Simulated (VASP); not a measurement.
Given:

```yaml
crystal:
  lattice:
    - [-0.02150, 2.86715, 2.86715]
    - [2.86715, -0.02150, 2.86715]
    - [2.84564, 2.84564, 0.00000]
  atoms:
    - { symbol: Zn, position: [0.99880, 0.99880, 0.00120] }
    - { symbol: Se, position: [0.25120, 0.25120, 0.24880] }
```

Computed with PBE GGA, VASP's PBE PAW potentials (set 64) (plane waves; VASP). Settings: 480 eV cut-off, 8×8×8 Γ-centred mesh, Gaussian smearing of 0.050 eV, potentials Zn Se.

Problem. What does the run give for the energy per atom (σ→0), band gap (on the k-mesh) with the smallest direct gap where there is one?

Solution. 
- band gap (on the k-mesh): 1.11 eV
- smallest direct gap (on the k-mesh): 1.11 eV
- energy per atom (σ→0): -3.016 eV/atom

The absolute energy has meaning only against runs of the same code, potentials and settings.

The compound is ZnSe in the zinc blende structure. This cell was strained or had an atom moved on purpose. Symmetry was kept, so distortions that lower it aren't found.
